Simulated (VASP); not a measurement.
VASP input:

**INCAR**
```
SYSTEM = NbC
PREC = Accurate
ENCUT = 520
EDIFF = 1E-6
NELM = 100
ALGO = Normal
LREAL = .FALSE.
LASPH = .TRUE.
ISMEAR = 1
SIGMA = 0.1
GGA = PE
LMAXMIX = 4
LWAVE = .FALSE.
LCHARG = .FALSE.
ISIF = 2
```

File POSCAR:
```
NbC
1
    0.0000000000     4.2234795000     4.2234795000
    4.2234795000     0.0000000000     4.2234795000
    4.2234795000     4.2234795000     0.0000000000
Nb C
1 1
Direct
  0.0000000000   0.0000000000   0.0000000000
  0.5000000000   0.5000000000   0.5000000000
```

### KPOINTS
```
Automatic mesh
0
Gamma
4 4 4
0 0 0
```

POTCAR, in this order: Nb_sv C (PBE.64 set). Program: vasp_std.

Output

File standard output:
```
...
DAV:  13    -0.637955257520E+01   -0.87516E+00   -0.33882E-01   364   0.180E+00    0.993E+00
DAV:  14    -0.502460108792E+01    0.13550E+01   -0.47539E-01   344   0.203E+00    0.841E+00
DAV:  15    -0.504700957796E+01   -0.22408E-01   -0.36326E-02   280   0.119E+00    0.836E+00
DAV:  16    -0.506400220492E+01   -0.16993E-01   -0.78474E-03   368   0.452E-01    0.833E+00
DAV:  17    -0.491533564613E+01    0.14867E+00   -0.16638E-02   348   0.394E-01    0.811E+00
DAV:  18    -0.486633156078E+01    0.49004E-01   -0.45640E-03   360   0.241E-01    0.800E+00
DAV:  19    -0.478695721724E+01    0.79374E-01   -0.71758E-03   340   0.208E-01    0.785E+00
DAV:  20    -0.471559836259E+01    0.71359E-01   -0.20192E-02   316   0.927E-01    0.790E+00
DAV:  21    -0.389886139261E+01    0.81674E+00   -0.67896E-01   324   0.206E+00    0.598E+00
DAV:  22    -0.415291359051E+01   -0.25405E+00   -0.10877E-01   304   0.129E+00    0.654E+00
DAV:  23    -0.391850978932E+01    0.23440E+00   -0.56693E-02   312   0.111E+00    0.617E+00
DAV:  24    -0.391504024272E+01    0.34695E-02   -0.92717E-03   352   0.414E-01    0.609E+00
DAV:  25    -0.368900385056E+01    0.22604E+00   -0.15931E-01   328   0.966E-01    0.502E+00
DAV:  26    -0.384862039735E+01   -0.15962E+00   -0.65963E-02   356   0.924E-01    0.579E+00
DAV:  27    -0.359676941795E+01    0.25185E+00   -0.20642E-01   336   0.809E-01    0.393E+00
DAV:  28    -0.379438848790E+01   -0.19762E+00   -0.18462E-01   340   0.135E+00    0.557E+00
DAV:  29    -0.371854491933E+01    0.75844E-01   -0.26035E-02   284   0.879E-01    0.513E+00
DAV:  30    -0.380520774207E+01   -0.86663E-01   -0.30220E-02   356   0.354E-01    0.569E+00
DAV:  31    -0.378014737378E+01    0.25060E-01   -0.29551E-03   292   0.235E-01    0.558E+00
DAV:  32    -0.372359815020E+01    0.56549E-01   -0.14706E-02   336   0.274E-01    0.524E+00
DAV:  33    -0.368195322292E+01    0.41645E-01   -0.77149E-03   328   0.522E-01    0.524E+00
DAV:  34    -0.367841323419E+01    0.35400E-02   -0.63054E-03   284   0.510E-01    0.493E+00
DAV:  35    -0.379203634895E+01   -0.11362E+00   -0.37763E-02   356   0.540E-01    0.551E+00
DAV:  36    -0.378058359249E+01    0.11453E-01   -0.58408E-03   200   0.541E-01    0.530E+00
DAV:  37    -0.374612723734E+01    0.34456E-01   -0.12146E-01   208   0.209E+00    0.440E+00
DAV:  38    -0.359332812420E+01    0.15280E+00   -0.11219E+00   340   0.253E+00    0.538E-01
DAV:  39    -0.361437039560E+01   -0.21042E-01   -0.15795E-01   264   0.166E+00    0.982E-01
DAV:  40    -0.361795777363E+01   -0.35874E-02   -0.81992E-02   360   0.999E-01    0.124E+00
DAV:  41    -0.361634092026E+01    0.16169E-02   -0.18238E-02   240   0.889E-01    0.108E+00
DAV:  42    -0.360983780480E+01    0.65031E-02   -0.13511E-01   340   0.825E-01    0.826E-01
DAV:  43    -0.360850757428E+01    0.13302E-02   -0.84319E-02   340   0.118E+00    0.665E-01
DAV:  44    -0.360719285622E+01    0.13147E-02   -0.36911E-02   320   0.873E-01    0.316E-01
DAV:  45    -0.360780840556E+01   -0.61555E-03   -0.16053E-02   324   0.430E-01    0.423E-01
DAV:  46    -0.360632551282E+01    0.14829E-02   -0.12280E-02   340   0.433E-01    0.175E-01
DAV:  47    -0.360631223894E+01    0.13274E-04   -0.20603E-03   276   0.264E-01    0.432E-02
DAV:  48    -0.360615056531E+01    0.16167E-03    0.29372E-04   320   0.108E-01    0.906E-02
DAV:  49    -0.360609089580E+01    0.59670E-04   -0.69959E-05   324   0.922E-02    0.240E-02
DAV:  50    -0.360614234753E+01   -0.51452E-04   -0.48822E-04   364   0.387E-02    0.717E-02
DAV:  51    -0.360612724540E+01    0.15102E-04   -0.30289E-04   340   0.631E-02    0.233E-02
DAV:  52    -0.360613660483E+01   -0.93594E-05   -0.12187E-04   296   0.279E-02    0.145E-02
DAV:  53    -0.360613789580E+01   -0.12910E-05   -0.32976E-05   280   0.135E-02    0.621E-03
DAV:  54    -0.360613806265E+01   -0.16685E-06   -0.64256E-06   180   0.620E-03

 -----------------------------------------------------------------------------
|                                                                             |
|               ----> ADVICE to this user running VASP <----                  |
|                                                                             |
|     Your highest band is occupied at some k-points! Unless you are          |
|     performing a calculation for an insulator or semiconductor, without     |
|     unoccupied bands, you have included TOO FEW BANDS!! Please increase     |
|     the parameter NBANDS in file INCAR to ensure that the highest band      |
|     is unoccupied at all k-points. It is always recommended to include      |
|     a few unoccupied bands to accelerate the convergence of                 |
|     molecular-dynamics runs (even for insulators or semiconductors),        |
|     since the presence of unoccupied bands improves wavefunction            |
|     prediction and helps to suppress 'band-crossings'.                      |
|                                                                             |
 -----------------------------------------------------------------------------

   1 F= -.36061381E+01 E0= -.36016341E+01  d E =-.135117E-01
```

File OUTCAR:
```
------------------------ aborting loop because EDIFF is reached ----------------------------------------
  FORCE on cell =-STRESS in cart. coord.  units (eV):
  Direction    XX          YY          ZZ          XY          YZ          ZX
  --------------------------------------------------------------------------------------
  Total       -4.9867521     -4.9867521     -4.9867521      0.0000000      0.0000000     -0.0000000
  in kB      -53.0257955    -53.0257955    -53.0257955      0.0000000      0.0000000     -0.0000000
  external PRESSURE =     -53.0257955 kB  Pullay stress =       0.0000000 kB
  volume of cell :      150.67
      direct lattice vectors                 reciprocal lattice vectors
     0.000000000  4.223479500  4.223479500    -0.118385800  0.118385800  0.118385800
     4.223479500  0.000000000  4.223479500     0.118385800 -0.118385800  0.118385800
     4.223479500  4.223479500  0.000000000     0.118385800  0.118385800 -0.118385800
  FREE ENERGIE OF THE ION-ELECTRON SYSTEM (eV)
  ---------------------------------------------------
  free  energy   TOTEN  =        -3.6061380627 eV

  energy  without entropy=       -3.5926263191  energy(sigma->0) =       -3.60163415
```
(Selected blocks of OUTCAR.)

### Question
Read input and log: which fault does this run have?
A) ISPIN is misspelt, so the run is not spin-polarised
B) a hybrid functional was run with ALGO = VeryFast
C) the lattice was typed in bohr, and VASP reads ångström
D) the lattice vectors form a left-handed set

### Answer
C, the lattice was typed in bohr, and VASP reads ångström. The run ends without an error. Against the sound run, the energy per atom (σ→0) rises by 8.471 eV/atom; the pressure falls by 7.88 GPa; the volume increases by 570 %.

To mend it, correct POSCAR, correct KPOINTS.
### POSCAR
```
NbC
1
    0.0000000000     2.2350000000     2.2350000000
    2.2350000000     0.0000000000     2.2350000000
    2.2350000000     2.2350000000     0.0000000000
Nb C
1 1
Direct
  0.0000000000   0.0000000000   0.0000000000
  0.5000000000   0.5000000000   0.5000000000
```
**KPOINTS**
```
Automatic mesh
0
Gamma
11 11 11
0 0 0
```
The mended run (PBE GGA, plane waves, VASP's PBE PAW potentials (set 64)) converges, and its OSZICAR ends with
```
   1 F= -.20543316E+02 E0= -.20543785E+02  d E =0.140670E-02
```

The compound is NbC in the rock salt structure. The cell was not relaxed at this level. The electron count is odd and the run is not spin-polarised, which forces a metal. VASP warned that the highest band is occupied, so more bands are needed.
